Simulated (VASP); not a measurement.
Here is the system:

```yaml
crystal:
  lattice:
    - [1.34230, -2.27925, 0.00000]
    - [1.34230, 2.27925, 0.00000]
    - [0.00000, 0.00000, 4.38739]
  atoms:
    - { symbol: Ru, position: [0.33333, 0.66667, 0.25000] }
    - { symbol: Ru, position: [0.69102, 0.35769, 0.75000] }
```

The numbers are results of PBE GGA, VASP's PBE PAW potentials (set 64) (plane waves; VASP), not measurements. Settings: 400 eV cut-off, 14×14×8 Γ-centred mesh, first-order Methfessel-Paxton smearing of 0.10 eV, potentials Ru_pv.

Give the force on each atom (eV/Å).

```csv
atom,Fx,Fy,Fz
Ru1,0.367,0.081,0.000
Ru2,-0.367,-0.081,0.000
```

Give the stress tensor in GPa (positive for a compressed cell).

```
10.90  -1.61   0.00
-1.61  19.27   0.00
 0.00   0.00  -6.53
```
The pressure is its mean diagonal, 7.88 GPa.

The compound is Ru in the hcp structure. The cell was not relaxed at this level, atoms are displaced from their ideal sites.
